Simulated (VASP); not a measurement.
# GdP in VASP: a series of runs, part 2 of 2

VASP 6.6.1. The steps go on from the part before.

## 3. Single point, PBEsol, collinear spin, ferromagnetic start (20.08 Å³/atom)

This run uses another cell than the first one, of 20.08 Å³/atom.

File INCAR:

```
ALGO = Normal
EDIFF = 1E-6
ENCUT = 520
GGA = PS
ISIF = 2
ISMEAR = 0
ISPIN = 2
LASPH = T
LCHARG = T
LELF = T
LMAXMIX = 6
LORBIT = 11
LREAL = F
LVHAR = T
LWAVE = F
MAGMOM = 7.63 0
NBANDS = 22
NELM = 150
PREC = Accurate
SIGMA = 0.05
```

File KPOINTS:

```
k-points
0
Gamma
  10 10 10
```

File POSCAR:

```
GdP
1.0
    3.4245375357      0.0000000000      0.0000000000
    0.0000000000      3.4245375357      0.0000000000
    0.0000000000      0.0000000000      3.4245375357
Gd P
1 1
Direct
    0.0000000000      0.0000000000      0.0000000000
    0.5000000000      0.5000000000      0.5000000000
```

Potentials or basis: VASP PAW PBE potentials, release 64 (Gd, P).

Launch:

```bash
cat potpaw_PBE.64/Gd/POTCAR potpaw_PBE.64/P/POTCAR > POTCAR
mpirun -np 1 vasp_std > vasp.out
```

OUTCAR:

```text
EDIFF = 1E-6
   ENCUT = 520
   GGA = PS
   ISIF = 2
   ISMEAR = 0
   ISPIN = 2
   LASPH = T
   LORBIT = 11
   LREAL = F
   NELM = 150
   PREC = Accurate

 ion  position               nearest neighbor table
   1  0.000  0.000  0.000-   2 2.97   2 2.97   2 2.97   2 2.97   2 2.97   2 2.97   2 2.97   2 2.97

   2  0.500  0.500  0.500-   1 2.97   1 2.97   1 2.97   1 2.97   1 2.97   1 2.97   1 2.97   1 2.97

  LATTYP: Found a simple cubic cell.
 ALAT       =     3.4245375357

  Lattice vectors:

 A1 = (   3.4245375357,   0.0000000000,   0.0000000000)
 A2 = (   0.0000000000,   3.4245375357,   0.0000000000)
 A3 = (   0.0000000000,   0.0000000000,   3.4245375357)

Analysis of symmetry for initial positions (statically):
=====================================================================
 Subroutine PRICEL returns:
 Original cell was already a primitive cell.

 Routine SETGRP: Setting up the symmetry group for a
 simple cubic supercell.

 Subroutine GETGRP returns: Found 48 space group operations
 (whereof 48 operations were pure point group operations)
 out of a pool of 48 trial point group operations.

The static configuration has the point symmetry O_h .

Analysis of symmetry for dynamics (positions and initial velocities):
=====================================================================
 Subroutine PRICEL returns:
 Original cell was already a primitive cell.

 Routine SETGRP: Setting up the symmetry group for a
 simple cubic supercell.

 Subroutine GETGRP returns: Found 48 space group operations
 (whereof 48 operations were pure point group operations)
 out of a pool of 48 trial point group operations.

The dynamic configuration has the point symmetry O_h .

Analysis of structural, dynamic, and magnetic symmetry:
=====================================================================
 Subroutine PRICEL returns:
 Original cell was already a primitive cell.

[... 150 lines left out ...]
  ext. energy  EPLUGINS =         0.00000000
  ---------------------------------------------------
  free energy    TOTEN  =       -20.16602104 eV

  energy without entropy =      -20.16361227  energy(sigma->0) =      -20.16481666

 E-fermi :   5.7109     XC(G=0): -11.3620

 val. band max:        5.7052170113   @ k =   0.2000   0.0000   0.0000
 cond. band min:       5.7303667508   @ k =   0.1000   0.1000   0.0000
 fundamental gap:      0.0251497395
 Fermi energy:         5.7108592334

 spin component 1

 k-point     1 :       0.0000    0.0000    0.0000
  band No.  band energies     occupation
      1     -39.0286      1.00000
      2     -16.2155      1.00000
      3     -16.2155      1.00000
      4     -16.2155      1.00000
      5      -5.5791      1.00000
      6       1.5338      1.00000
[... 589 lines left out ...]
     21      13.4421      0.00000
     22      13.6781      0.00000

 [... further k-points ...]

 spin component 2

 k-point     1 :       0.0000    0.0000    0.0000
  band No.  band energies     occupation
      1     -35.9452      1.00000
      2     -13.9720      1.00000
      3     -13.9720      1.00000
      4     -13.9720      1.00000
      5      -5.5153      1.00000
      6       5.1601      1.00000
[... 589 lines left out ...]
     21      13.9380      0.00000
     22      14.2763      0.00000

 [... further k-points ...]

------------------------ aborting loop because EDIFF is reached ----------------------------------------

  FORCE on cell =-STRESS in cart. coord.  units (eV):
  Direction    XX          YY          ZZ          XY          YZ          ZX
  --------------------------------------------------------------------------------------
  -------------------------------------------------------------------------------------
  Total        0.4717896      0.4717896      0.4717896     -0.0000000     -0.0000000     -0.0000000
  in kB       18.8214514     18.8214514     18.8214514     -0.0000000     -0.0000000     -0.0000000
  external PRESSURE =      18.8214514 kB  Pullay stress =       0.0000000 kB

 VOLUME and BASIS-vectors are now :
 -----------------------------------------------------------------------------
  energy-cutoff  :      520.00
  volume of cell :       40.16
      direct lattice vectors                 reciprocal lattice vectors
     3.424537536  0.000000000  0.000000000     0.292010232  0.000000000  0.000000000
     0.000000000  3.424537536  0.000000000     0.000000000  0.292010232  0.000000000
     0.000000000  0.000000000  3.424537536     0.000000000  0.000000000  0.292010232

 POSITION                                       TOTAL-FORCE (eV/Angst)
 -----------------------------------------------------------------------------------
      0.00000      0.00000      0.00000         0.000000      0.000000      0.000000
      1.71227      1.71227      1.71227         0.000000      0.000000      0.000000
 -----------------------------------------------------------------------------------
    total drift:                               -0.000000      0.000000     -0.000000

  FREE ENERGIE OF THE ION-ELECTRON SYSTEM (eV)
  ---------------------------------------------------
  free  energy   TOTEN  =       -20.1660210398 eV

  energy  without entropy=      -20.1636122727  energy(sigma->0) =      -20.16481666

 total charge

# of ion       s       p       d       f       tot
--------------------------------------------------
    1        2.035   5.591   0.562   7.049  15.237
    2        1.036   1.489   0.000   0.000   2.525
--------------------------------------------------
tot          3.070   7.081   0.562   7.049  17.762

 magnetization (x)

# of ion       s       p       d       f       tot
--------------------------------------------------
    1        0.003  -0.068   0.111   6.736   6.782
    2       -0.004  -0.064   0.000   0.000  -0.068
--------------------------------------------------
tot         -0.001  -0.131   0.111   6.736   6.714
```

It took 3.6 min on 1 thread of Oxide Virtual Turin-like, shared host; peak memory 0.21 GiB.

Results:

```yaml
Free_energy: -20.1660 eV
Pressure: 1.9 GPa
Band_gap_on_the_k_mesh: zero (filled and empty bands overlap)
Net_moment: 6.99 μB per cell
Site_moments: Gd +6.78; P -0.07 μB
Valence_electrons_inside_the_program's_atomic_spheres: Gd 15.24; P 2.52
```

Levels at points of the mesh, in eV from the Fermi level:
Spin up:
| k point | band 13 | band 14 | band 15 | band 16 | band 17 | band 18 |
| --- | --- | --- | --- | --- | --- | --- |
| (0.00, 0.00, 0.00) | -1.26 | -1.26 | 0.67 | 0.67 | 0.67 | 4.49 |
| (0.50, 0.00, 0.00) | -4.04 | -1.01 | -1.01 | -0.05 | 5.22 | 5.57 |
| (0.50, 0.50, 0.00) | -2.52 | -2.52 | -0.87 | 1.61 | 2.08 | 2.08 |
| (0.50, 0.50, 0.50) | -4.07 | -4.07 | -3.83 | 5.09 | 5.09 | 5.09 |
Spin down:
| k point | band 6 | band 7 | band 8 | band 9 | band 10 | band 11 |
| --- | --- | --- | --- | --- | --- | --- |
| (0.00, 0.00, 0.00) | -0.55 | -0.55 | -0.08 | -0.08 | -0.08 | 1.02 |
| (0.50, 0.00, 0.00) | -5.20 | -0.80 | -0.80 | 0.69 | 0.88 | 0.91 |
| (0.50, 0.50, 0.00) | -2.57 | -2.57 | -0.11 | 0.11 | 0.96 | 0.96 |
| (0.50, 0.50, 0.50) | -4.39 | -4.39 | -4.39 | 1.00 | 1.00 | 1.00 |

Caveat: the PAW data sets were made with another functional, which shifts forces and pressure a little; spin-orbit coupling is left out, which moves the levels of the heavy elements; a cell with one magnetic atom can't hold antiferromagnetic order, which such compounds often take; semilocal functionals describe open f shells poorly, which spoils levels, moments and volumes. The state reached can hang on the start; a lower one may exist.

## 4. Single point, PBEsol, collinear spin, ferromagnetic start (21.31 Å³/atom)

This run uses another cell than the first one, of 21.31 Å³/atom.

File INCAR:

```
SYSTEM = GdP
PREC = Accurate ; ENCUT = 520
EDIFF = 1E-6 ; ISMEAR = 0
SIGMA = 0.05 ; LREAL = .FALSE.
LASPH = .TRUE. ; NELM = 150
ALGO = Normal ; ISIF = 2
LWAVE = .FALSE. ; LCHARG = .TRUE.
ISPIN = 2 ; MAGMOM = 7.63 0
LORBIT = 11 ; LMAXMIX = 6
GGA = PS ; LELF = .TRUE.
LVHAR = .TRUE. ; NBANDS = 22
```

File KPOINTS:

```
regular mesh
0
G
  10 10 10
  0 0 0
```

File POSCAR:

```
GdP
1.0
    3.4930463786      0.0000000000      0.0000000000
    0.0000000000      3.4930463786      0.0000000000
    0.0000000000      0.0000000000      3.4930463786
Gd P
1 1
Direct
    0.0000000000      0.0000000000      0.0000000000
    0.5000000000      0.5000000000      0.5000000000
```

Potentials or basis: VASP PAW PBE potentials, release 64 (Gd, P).

Launch:

```bash
cat potpaw_PBE.64/Gd/POTCAR potpaw_PBE.64/P/POTCAR > POTCAR
mpirun -np 1 vasp_std > vasp.out
```

OUTCAR:

```text
SYSTEM = GdP
   PREC = Accurate
   ENCUT = 520
   EDIFF = 1E-6
   ISMEAR = 0
   LREAL = .FALSE.
   LASPH = .TRUE.
   NELM = 150
   ISIF = 2
   ISPIN = 2
   LORBIT = 11
   GGA = PS

 ion  position               nearest neighbor table
   1  0.000  0.000  0.000-   2 3.03   2 3.03   2 3.03   2 3.03   2 3.03   2 3.03   2 3.03   2 3.03

   2  0.500  0.500  0.500-   1 3.03   1 3.03   1 3.03   1 3.03   1 3.03   1 3.03   1 3.03   1 3.03

  LATTYP: Found a simple cubic cell.
 ALAT       =     3.4930463786
[... 1420 lines left out ...]

 VOLUME and BASIS-vectors are now :
 -----------------------------------------------------------------------------
  energy-cutoff  :      520.00
  volume of cell :       42.62
      direct lattice vectors                 reciprocal lattice vectors
     3.493046379  0.000000000  0.000000000     0.286283058  0.000000000  0.000000000
     0.000000000  3.493046379  0.000000000     0.000000000  0.286283058  0.000000000
     0.000000000  0.000000000  3.493046379     0.000000000  0.000000000  0.286283058

 POSITION                                       TOTAL-FORCE (eV/Angst)
 -----------------------------------------------------------------------------------
      0.00000      0.00000      0.00000         0.000000      0.000000      0.000000
      1.74652      1.74652      1.74652         0.000000      0.000000      0.000000
 -----------------------------------------------------------------------------------
    total drift:                               -0.000000      0.000000     -0.000000

  FREE ENERGIE OF THE ION-ELECTRON SYSTEM (eV)
  ---------------------------------------------------
  free  energy   TOTEN  =       -20.1560417956 eV

  energy  without entropy=      -20.1546076533  energy(sigma->0) =      -20.15532472

 total charge

# of ion       s       p       d       f       tot
--------------------------------------------------
    1        2.032   5.588   0.521   7.053  15.194
    2        1.035   1.465   0.000   0.000   2.500
--------------------------------------------------
tot          3.067   7.053   0.521   7.053  17.694

 magnetization (x)

# of ion       s       p       d       f       tot
--------------------------------------------------
    1        0.002  -0.069   0.103   6.740   6.777
    2       -0.003  -0.058   0.000   0.000  -0.061
--------------------------------------------------
tot         -0.001  -0.126   0.103   6.740   6.716
```

It took 6 min on 1 thread of Oxide Virtual Turin-like, shared host; peak memory 0.21 GiB.

What came out:

```
Free energy                                           : -20.1560 eV
Pressure                                              : -3.2 GPa
Band gap on the k mesh                                : zero (filled and empty bands overlap)
Net moment                                            : 6.99 μB per cell
Site moments                                          : Gd +6.78; P -0.06 μB
Valence electrons inside the program's atomic spheres : Gd 15.19; P 2.50
```

Caveat: the cell stands under tension; the PAW data sets were made with another functional, which shifts forces and pressure a little; spin-orbit coupling is left out, which moves the levels of the heavy elements; a cell with one magnetic atom can't hold antiferromagnetic order, which such compounds often take; semilocal functionals describe open f shells poorly, which spoils levels, moments and volumes. The state reached can hang on the start; a lower one may exist.

## 5. The runs side by side

```csv
cell,gap on the mesh (eV),pressure (GPa),moment (μB)
"a = 3.448 Å, angles 90.0, 91.1, 90.0°, 2 atoms",none,0.1,6.99
"a = 3.425 Å, 2 atoms",none,1.9,6.99
"a = 3.493 Å, 2 atoms",none,-3.2,6.99
```

Alike in all rows: task single point; level PBEsol; potentials or basis VASP PAW PBE potentials, release 64 (Gd, P); spin collinear, ferromagnetic start; k mesh 10 × 10 × 10; cutoff (eV) 520; smearing gaussian 0.05 eV.

Caveats: the PAW data sets were made with another functional, which shifts forces and pressure a little; spin-orbit coupling is left out, which moves the levels of the heavy elements; a cell with one magnetic atom can't hold antiferromagnetic order, which such compounds often take; semilocal functionals describe open f shells poorly, which spoils levels, moments and volumes; the cell stands under tension (at least some runs).

Total energies depend on the potentials used, so only differences within one code and one set of settings carry meaning.

The gap in the log of VASP goes by the Fermi energy; the results here count the filled bands.